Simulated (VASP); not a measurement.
Calculation: PBE GGA with D3 dispersion (Becke-Johnson damping), VASP's PBE PAW potentials (set 64) (plane waves; VASP).

VASP input:

INCAR:
```
ISIF  =  2   ! forces and stress, cell fixed
PREC  =  Normal
SYMPREC  =  1E-4
NELM  =  100
EDIFFG  =  -0.03   ! ionic stop
LASPH  =  .TRUE.
LWAVE  =  .TRUE.
LCHARG  =  .FALSE.
LMAXMIX  =  6   ! l cut-off of mixed one-centre charges
ENCUT  =  350   ! plane-wave cut-off (eV)
DIPOL  =  0.5 0.5 0.5
LDIPOL  =  .TRUE.
ALGO  =  Normal   ! blocked Davidson
IDIPOL  =  3
IBRION  =  2   ! conjugate gradients
GGA  =  PE
ISMEAR  =  1
IVDW  =  12
SYSTEM  =  WSe2 on Cu
LREAL  =  Auto
SIGMA  =  0.1
NELMIN  =  4
EDIFF  =  1E-5   ! SCF stop (eV)
NSW  =  120   ! most ionic steps
```

KPOINTS:
```
Automatic
0
gamma
4 4 1
```

### POSCAR
```
WSe2 on Cu
1
    6.5600000000     0.0000000000     0.0000000000
   -3.2800000000     5.6811260000     0.0000000000
    0.0000000000     0.0000000000    27.4963830000
Cu W Se
28 4 8
Direct
  0.0000000000   0.0000000000   0.2742525067
  0.1904769842   0.2383954208   0.3508601607
  0.2395254230   0.0489262210   0.4269372787
  0.0000000000   0.0000000000   0.5012635060
  0.1429970204   0.4288536199   0.2744223903
  0.3333330000   0.6666670000   0.3518103565
  0.3803619318   0.4746386818   0.4279958854
  0.1433917986   0.4284934044   0.5030847679
  0.2858565995   0.8570029796   0.2744223903
  0.4776552326   0.0961701135   0.3513438586
  0.5253613182   0.9057232500   0.4279958854
  0.2851016058   0.8566082014   0.5030847679
  0.4287977276   0.2856212226   0.2737517088
  0.6185148809   0.5223447674   0.3513438586
  0.6666670000   0.3333330000   0.4306535818
  0.4267766051   0.2835720635   0.5064922896
  0.5711463801   0.7141434005   0.2744223903
  0.7616045792   0.9520815634   0.3508601607
  0.8094007979   0.7604745770   0.4269372787
  0.5715065956   0.7148983942   0.5030847679
  0.7143787774   0.1431765050   0.2737517088
  0.9038298865   0.3814851191   0.3513438586
  0.9510737790   0.1905992021   0.4269372787
  0.7164279365   0.1432045416   0.5064922896
  0.8568234950   0.5712022724   0.2737517088
  0.0479184366   0.8095230158   0.3508601607
  0.0942767500   0.6196380682   0.4279958854
  0.8567954584   0.5732233949   0.5064922896
  0.5005882763   0.5015707713   0.6597320943
  0.4984292287   0.9990175051   0.6597320943
  0.0009824949   0.4994117237   0.6597320943
  0.0000000000   0.0000000000   0.6596921620
  0.3333330000   0.6666670000   0.7211741388
  0.3333330000   0.6666670000   0.5977897063
  0.3338133173   0.1677503438   0.7211498682
  0.3339826747   0.1673806956   0.5980823782
  0.8339360266   0.6661866827   0.7211498682
  0.8333970209   0.6660173253   0.5980823782
  0.8322496562   0.1660639734   0.7211498682
  0.8326193044   0.1666029791   0.5980823782
```

POTCAR, in this order: Cu W Se (PBE.64 set). Program: vasp_std.

The run wrote:

OSZICAR:
```
...
DAV:   4    -0.184507878238E+03    0.67224E-03   -0.42471E-03  2224   0.144E+00    0.113E-01
DAV:   5    -0.184507661957E+03    0.21628E-03   -0.61301E-04  3328   0.574E-01    0.865E-02
DAV:   6    -0.184507648257E+03    0.13700E-04   -0.53959E-04  2944   0.418E-01    0.457E-02
DAV:   7    -0.184507606140E+03    0.42117E-04   -0.25594E-04  2664   0.205E-01    0.212E-02
DAV:   8    -0.184507604184E+03    0.19563E-05   -0.98463E-05  2520   0.133E-01
  18 F= -.20414586E+03 E0= -.20414277E+03  d E =-.644711E-02
       N       E                     dE             d eps       ncg     rms          rms(c)
DAV:   1    -0.184510571083E+03   -0.29649E-02   -0.19524E-01  1840   0.956E-01    0.109E-01
DAV:   2    -0.184511113975E+03   -0.54289E-03   -0.57132E-03  2824   0.292E-01    0.637E-02
DAV:   3    -0.184511309186E+03   -0.19521E-03   -0.96229E-04  2716   0.480E-01    0.799E-02
DAV:   4    -0.184511108991E+03    0.20020E-03   -0.74225E-04  2092   0.554E-01    0.456E-02
DAV:   5    -0.184511097435E+03    0.11555E-04   -0.13617E-04  1680   0.335E-01    0.336E-02
DAV:   6    -0.184511091327E+03    0.61085E-05   -0.10499E-04  2188   0.287E-01    0.230E-02
DAV:   7    -0.184511079133E+03    0.12194E-04   -0.47853E-05  1684   0.173E-01    0.614E-03
DAV:   8    -0.184511080235E+03   -0.11017E-05   -0.19802E-05  1048   0.357E-02
  19 F= -.20414901E+03 E0= -.20414590E+03  d E =-.314947E-02
       N       E                     dE             d eps       ncg     rms          rms(c)
DAV:   1    -0.184512768532E+03   -0.16894E-02   -0.17592E+00  1836   0.287E+00    0.322E-01
DAV:   2    -0.184517763834E+03   -0.49953E-02   -0.51592E-02  2832   0.926E-01    0.191E-01
DAV:   3    -0.184520533676E+03   -0.27698E-02   -0.12839E-02  2952   0.184E+00    0.273E-01
DAV:   4    -0.184517614196E+03    0.29195E-02   -0.88261E-03  2276   0.188E+00    0.131E-01
DAV:   5    -0.184517589871E+03    0.24325E-04   -0.11410E-03  2588   0.920E-01    0.101E-01
DAV:   6    -0.184517552181E+03    0.37690E-04   -0.95342E-04  2540   0.835E-01    0.741E-02
DAV:   7    -0.184517464033E+03    0.88148E-04   -0.49265E-04  2360   0.507E-01    0.211E-02
DAV:   8    -0.184517474365E+03   -0.10332E-04   -0.20545E-04  2448   0.139E-01    0.104E-02
DAV:   9    -0.184517476679E+03   -0.23135E-05   -0.52781E-05  1660   0.529E-02
  20 F= -.20415443E+03 E0= -.20415129E+03  d E =-.857173E-02
       N       E                     dE             d eps       ncg     rms          rms(c)
DAV:   1    -0.184517610459E+03   -0.13609E-03   -0.26573E-01  1840   0.111E+00    0.126E-01
DAV:   2    -0.184518368158E+03   -0.75770E-03   -0.76472E-03  2836   0.390E-01    0.733E-02
DAV:   3    -0.184519062402E+03   -0.69424E-03   -0.30984E-03  2956   0.995E-01    0.125E-01
DAV:   4    -0.184518325115E+03    0.73729E-03   -0.17116E-03  2228   0.858E-01    0.478E-02
DAV:   5    -0.184518335760E+03   -0.10645E-04   -0.13739E-04  2224   0.295E-01    0.378E-02
DAV:   6    -0.184518329836E+03    0.59235E-05   -0.15109E-04  2192   0.314E-01    0.294E-02
DAV:   7    -0.184518317954E+03    0.11883E-04   -0.79632E-05  1976   0.173E-01    0.100E-02
DAV:   8    -0.184518318821E+03   -0.86782E-06   -0.27702E-05  1240   0.629E-02
  21 F= -.20415490E+03 E0= -.20415174E+03  d E =-.903742E-02
       N       E                     dE             d eps       ncg     rms          rms(c)
DAV:   1    -0.184520188781E+03   -0.18708E-02   -0.51725E-01  1840   0.155E+00    0.106E-01
DAV:   2    -0.184521278248E+03   -0.10895E-02   -0.11272E-02  2796   0.438E-01    0.714E-02
DAV:   3    -0.184521360822E+03   -0.82574E-04   -0.92035E-04  2208   0.634E-01    0.674E-02
DAV:   4    -0.184521294504E+03    0.66318E-04   -0.68553E-04  2076   0.594E-01    0.502E-02
DAV:   5    -0.184521242914E+03    0.51591E-04   -0.22547E-04  1312   0.234E-01    0.365E-02
DAV:   6    -0.184521236515E+03    0.63983E-05   -0.14799E-04  2984   0.174E-01    0.223E-02
DAV:   7    -0.184521227379E+03    0.91360E-05   -0.11052E-04  2424   0.198E-01    0.153E-02
DAV:   8    -0.184521227479E+03   -0.10008E-06   -0.27228E-05  1248   0.352E-02
  22 F= -.20415722E+03 E0= -.20415401E+03  d E =-.232277E-02
       N       E                     dE             d eps       ncg     rms          rms(c)
DAV:   1    -0.184521942023E+03   -0.71464E-03   -0.72759E-01  1836   0.184E+00    0.127E-01
DAV:   2    -0.184523483151E+03   -0.15411E-02   -0.16053E-02  2792   0.482E-01    0.804E-02
DAV:   3    -0.184523447719E+03    0.35431E-04   -0.45158E-04  2272   0.371E-01    0.610E-02
DAV:   4    -0.184523504501E+03   -0.56782E-04   -0.46123E-04  2124   0.529E-01    0.592E-02
DAV:   5    -0.184523478158E+03    0.26343E-04   -0.62232E-04  1404   0.499E-01    0.469E-02
DAV:   6    -0.184523399896E+03    0.78262E-04   -0.20895E-04  2096   0.222E-01    0.242E-02
DAV:   7    -0.184523395238E+03    0.46575E-05   -0.97120E-05  2280   0.146E-01
  23 F= -.20415870E+03 E0= -.20415543E+03  d E =-.380177E-02
       N       E                     dE             d eps       ncg     rms          rms(c)
DAV:   1    -0.184523609246E+03   -0.20935E-03   -0.13391E-01  1840   0.793E-01    0.562E-02
DAV:   2    -0.184523900023E+03   -0.29078E-03   -0.30249E-03  2800   0.226E-01    0.355E-02
DAV:   3    -0.184523928483E+03   -0.28460E-04   -0.24004E-04  2084   0.314E-01    0.349E-02
DAV:   4    -0.184523901794E+03    0.26689E-04   -0.19539E-04  1252   0.303E-01    0.233E-02
DAV:   5    -0.184523891070E+03    0.10724E-04   -0.61783E-05  1160   0.123E-01    0.163E-02
DAV:   6    -0.184523887739E+03    0.33311E-05   -0.20605E-05  1212   0.672E-02
  24 F= -.20415890E+03 E0= -.20415560E+03  d E =-.400117E-02
       N       E                     dE             d eps       ncg     rms          rms(c)
DAV:   1    -0.184525069883E+03   -0.11788E-02   -0.46576E-01  1840   0.149E+00    0.150E-01
DAV:   2    -0.184526168117E+03   -0.10982E-02   -0.11105E-02  2836   0.423E-01    0.107E-01
DAV:   3    -0.184526609851E+03   -0.44173E-03   -0.23085E-03  2748   0.785E-01    0.112E-01
DAV:   4    -0.184526260411E+03    0.34944E-03   -0.24683E-03  2156   0.102E+00    0.730E-02
DAV:   5    -0.184526152390E+03    0.10802E-03   -0.66975E-04  2192   0.693E-01    0.551E-02
DAV:   6    -0.184526095725E+03    0.56665E-04   -0.21537E-04  2604   0.403E-01    0.232E-02
DAV:   7    -0.184526098435E+03   -0.27097E-05   -0.10703E-04  2368   0.138E-01    0.121E-02
DAV:   8    -0.184526099785E+03   -0.13507E-05   -0.31613E-05  1332   0.581E-02
  25 F= -.20416020E+03 E0= -.20415683E+03  d E =-.129979E-02
       N       E                     dE             d eps       ncg     rms          rms(c)
DAV:   1    -0.184526456315E+03   -0.35788E-03   -0.60292E-02  1840   0.534E-01    0.538E-02
DAV:   2    -0.184526599120E+03   -0.14281E-03   -0.14263E-03  2844   0.153E-01    0.405E-02
DAV:   3    -0.184526671987E+03   -0.72867E-04   -0.37583E-04  2524   0.334E-01    0.439E-02
DAV:   4    -0.184526607411E+03    0.64576E-04   -0.33879E-04  1292   0.385E-01    0.253E-02
DAV:   5    -0.184526600309E+03    0.71021E-05   -0.81499E-05  1232   0.245E-01
  26 F= -.20416037E+03 E0= -.20415702E+03  d E =-.147292E-02
       N       E                     dE             d eps       ncg     rms          rms(c)
DAV:   1    -0.184527588311E+03   -0.98090E-03   -0.26655E-01  1836   0.112E+00    0.817E-02
DAV:   2    -0.184528168133E+03   -0.57982E-03   -0.52707E-03  2932   0.409E-01    0.613E-02
DAV:   3    -0.184528507296E+03   -0.33916E-03   -0.28478E-03  2956   0.959E-01    0.936E-02
DAV:   4    -0.184528108537E+03    0.39876E-03   -0.75465E-04  2108   0.597E-01    0.356E-02
DAV:   5    -0.184528119227E+03   -0.10691E-04   -0.18582E-04  2320   0.101E-01    0.249E-02
DAV:   6    -0.184528123026E+03   -0.37990E-05   -0.10301E-04  1992   0.210E-01    0.211E-02
DAV:   7    -0.184528117959E+03    0.50677E-05   -0.26704E-05  1220   0.118E-01
  27 F= -.20416098E+03 E0= -.20415756E+03  d E =-.608042E-03
```

File OUTCAR:
```
------------------------ aborting loop because EDIFF is reached ----------------------------------------
 Edisp (eV)  -19.63286
  FORCE on cell =-STRESS in cart. coord.  units (eV):
  Direction    XX          YY          ZZ          XY          YZ          ZX
  --------------------------------------------------------------------------------------
  Total       6.98911     6.98911    -1.22748    -0.00006     0.00000    -0.00000
  in kB      10.92744    10.92744    -1.91916    -0.00009     0.00000    -0.00000
  external pressure =        6.65 kB  Pullay stress =        0.00 kB
  volume of cell :     1024.74
      direct lattice vectors                 reciprocal lattice vectors
     6.560000000  0.000000000  0.000000000     0.152439024  0.088010722  0.000000000
    -3.280000000  5.681126000  0.000000000     0.000000000  0.176021444  0.000000000
     0.000000000  0.000000000 27.496383000     0.000000000  0.000000000  0.036368420
 POSITION                                       TOTAL-FORCE (eV/Angst)
 -----------------------------------------------------------------------------------
     -0.00000      0.00000      7.61833         0.000000      0.000000     -0.015046
      0.47267      1.35501      9.70386        -0.001363     -0.000574      0.000561
      1.40794      0.26555     11.77400         0.002285      0.000165      0.001481
     -0.00000      0.00000     13.81854         0.000000      0.000000     -0.007228
     -0.47048      2.43605      7.61994         0.000043     -0.000808     -0.012803
     -0.00000      3.78742      9.72013        -0.000000      0.000000      0.013685
      0.94681      2.70017     11.79185        -0.003210     -0.003537      0.009816
     -0.45959      2.44221     13.85240         0.004074     -0.002412     -0.000664
     -0.93508      4.87055      7.61994        -0.000721      0.000366     -0.012803
      2.80746      0.54529      9.70474         0.004116      0.001000      0.003660
      0.46818      5.15100     11.79185         0.004668     -0.001011      0.009816
     -0.93519      4.85804     13.85240        -0.004126     -0.002322     -0.000664
      1.87420      1.62513      7.60728        -0.001391      0.002445     -0.013594
      2.34851      2.97715      9.70474        -0.001192     -0.004065      0.003660
      3.28000      1.89371     11.80791        -0.000000      0.000000      0.028513
      1.87445      1.59601     13.89721        -0.002412      0.002115      0.008311
      1.40556      4.05566      7.61994         0.000678      0.000441     -0.012803
      1.87019      5.41297      9.70386         0.001178     -0.000893      0.000561
      2.80601      4.32903     11.77400        -0.001000     -0.002061      0.001481
      1.39478      4.06200     13.85240         0.000052      0.004734     -0.000664
      4.21549      0.81054      7.60728        -0.001422     -0.002427     -0.013594
      4.68404      2.15868      9.70474        -0.002924      0.003065      0.003660
      5.62605      1.08654     11.77400        -0.001285      0.001897      0.001481
      4.24059      0.82532     13.89721        -0.000626     -0.003146      0.008311
      3.75031      3.24546      7.60728         0.002813     -0.000018     -0.013594
     -2.34286      4.59427      9.70386         0.000185      0.001467      0.000561
     -1.41499      3.51108     11.79185        -0.001458      0.004549      0.009816
      3.72496      3.25980     13.89721         0.003037      0.001031      0.008311
      1.63909      2.84494     18.05877         0.005458      0.004269      0.006169
     -0.00333      5.67815     18.05877        -0.006426      0.002592      0.006169
     -1.63576      2.83916     18.05877         0.000968     -0.006862      0.006169
     -0.00000      0.00000     18.04607         0.000000      0.000000      0.003962
     -0.00000      3.78742     19.74403         0.000000      0.000000      0.015850
     -0.00000      3.78742     16.34749         0.000000     -0.000000     -0.019237
      1.63660      0.94761     19.73780        -0.000871      0.006533      0.004309
      1.64582      0.96060     16.36208        -0.000713     -0.006674     -0.014078
      3.28235      3.78998     19.73780         0.006093     -0.002513      0.004309
      3.28899      3.77550     16.36208        -0.005423      0.003955     -0.014078
      4.92104      0.94354     19.73780        -0.005223     -0.004020      0.004309
      4.90518      0.94503     16.36208         0.006136      0.002719     -0.014078
 -----------------------------------------------------------------------------------
    total drift:                                0.009987     -0.004597      0.083397
  FREE ENERGIE OF THE ION-ELECTRON SYSTEM (eV)
  ---------------------------------------------------
  free  energy   TOTEN  =      -204.1609805359 eV

  energy  without entropy=     -204.1507137928  energy(sigma->0) =     -204.15755829

 reached required accuracy - stopping structural energy minimisation
```
(Selected blocks of OUTCAR.)

File CONTCAR:
```
WSe2 on Cu
   1.00000000000000
     6.5599999999999996    0.0000000000000000    0.0000000000000000
    -3.2799999999999998    5.6811259999999999    0.0000000000000000
     0.0000000000000000    0.0000000000000000   27.4963830000000016
  Cu              W               Se
    28     4     8
Direct
     0.0000000000000000    0.0000000000000000    0.2770667977980605
     0.1913090991860062    0.2385109388954639    0.3529141455662697
     0.2379970784592414    0.0467432140731114    0.4282017688140308
     0.0000000000000000    0.0000000000000000    0.5025584256020033
     0.1426791427227498    0.4287968356782491    0.2771251640178880
     0.3333330000000032    0.6666669999999968    0.3535056040937388
     0.3819742818234924    0.4752879074412704    0.4288510856491668
     0.1448806868733597    0.4298812615724578    0.5037898394095062
     0.2861176929554995    0.8573208572772499    0.2771251640178880
     0.4759571146723621    0.0959826896829242    0.3529459055642817
     0.5247120925587297    0.9066863743822223    0.4288510856491668
     0.2850005746990981    0.8551193131266401    0.5037898394095062
     0.4287299266502864    0.2860583158778489    0.2766646998390331
     0.6200255750105622    0.5240428853276380    0.3529459055642817
     0.6666669999999968    0.3333330000000032    0.4294351254466958
     0.4262048624831437    0.2809313883324663    0.5054197146359347
     0.5712031643217503    0.7138823070445007    0.2771251640178880
     0.7614890611045366    0.9527981602905494    0.3529141455662697
     0.8087461355138682    0.7620029215407587    0.4282017688140308
     0.5701187384275427    0.7149994253009021    0.5037898394095062
     0.7139416841221511    0.1426716107724375    0.2766646998390331
     0.9040173103170756    0.3799744249894380    0.3529459055642817
     0.9532567859268885    0.1912538644861318    0.4282017688140308
     0.7190686116675339    0.1452734741506775    0.5054197146359347
     0.8573283892275624    0.5712700733497138    0.2766646998390331
     0.0472018397094507    0.8086909008139866    0.3529141455662697
     0.0933136256177778    0.6180257181765076    0.4288510856491668
     0.8547265258493224    0.5737951375168563    0.5054197146359347
     0.5002462606356491    0.5007697270217494    0.6567688541381028
     0.4992302729782505    0.9994765337139014    0.6567688541381028
     0.0005234662860986    0.4997537393643507    0.6567688541381028
     0.0000000000000000    0.0000000000000000    0.6563069255099732
     0.3333330000000032    0.6666669999999968    0.7180590232005138
     0.3333330000000032    0.6666669999999968    0.5945324912821359
     0.3328825592092880    0.1668003764301450    0.7178325167522224
     0.3354306737258226    0.1690869601470432    0.5950628413691957
     0.8339168173208541    0.6671174407907123    0.7178325167522224
     0.8336552864212232    0.6645693262741778    0.5950628413691957
     0.8331996235698551    0.1660831826791458    0.7178325167522224
     0.8309130398529569    0.1663447135787766    0.5950628413691957
```

**OUTCAR**
```
 val. band max:        1.9348554069   @ k =   0.2500   0.0000   0.0000

 cond. band min:       1.9497370926   @ k =   0.2500   0.2500   0.0000


 Fermi energy:         1.9432038200

 k-point     1 :       0.0000    0.0000    0.0000
  band No.  band energies     occupation
      1     -14.1169      2.00000
      2     -12.9385      2.00000
      3     -12.1967      2.00000
      4     -12.1967      2.00000
      5     -12.1568      2.00000
      6     -11.7766      2.00000
      7     -11.7766      2.00000
      8     -11.7708      2.00000
      9      -7.4686      2.00000
     10      -6.4429      2.00000
     11      -5.7134      2.00000
     12      -5.6924      2.00000
     13      -5.6924      2.00000
     14      -5.6009      2.00000
     15      -4.6297      2.00000
     16      -4.6297      2.00000
     17      -4.5974      2.00000
     18      -4.3942      2.00000
     19      -3.8983      2.00000
     20      -3.8983      2.00000
     21      -3.8686      2.00000
     22      -3.6214      2.00000
     23      -3.5752      2.00000
     24      -3.5726      2.00000
     25      -3.5726      2.00000
     26      -3.5317      2.00000
     27      -3.5317      2.00000
     28      -3.5222      2.00000
     29      -3.0745      2.00000
     30      -3.0717      2.00000
     31      -3.0717      2.00000
     32      -3.0552      2.00000
     33      -3.0301      2.00000
     34      -3.0301      2.00000
     35      -2.6485      2.00000
     36      -2.6458      2.00000
     37      -2.6458      2.00000
     38      -2.6157      2.00000
     39      -2.6048      2.00000
     40      -2.6047      2.00000
     41      -2.3663      2.00000
     42      -2.3644      2.00000
     43      -2.3644      2.00000
     44      -2.3586      2.00000
     45      -2.3586      2.00000
     46      -2.3514      2.00000
     47      -2.3218      2.00000
     48      -2.2899      2.00000
     49      -2.2898      2.00000
     50      -2.2019      2.00000
     51      -2.1751      2.00000
...
```

Unless said otherwise, spin-orbit coupling is left out, though it shifts the bands of the heavy elements here.

The cell is a stack of two materials on one in-plane lattice: the copper is compressed in the plane to fit WSe2, so its stress and bands are not those of unstrained copper. The stack is a metal, and the small gap between the printed band edges comes from the coarse k-mesh.
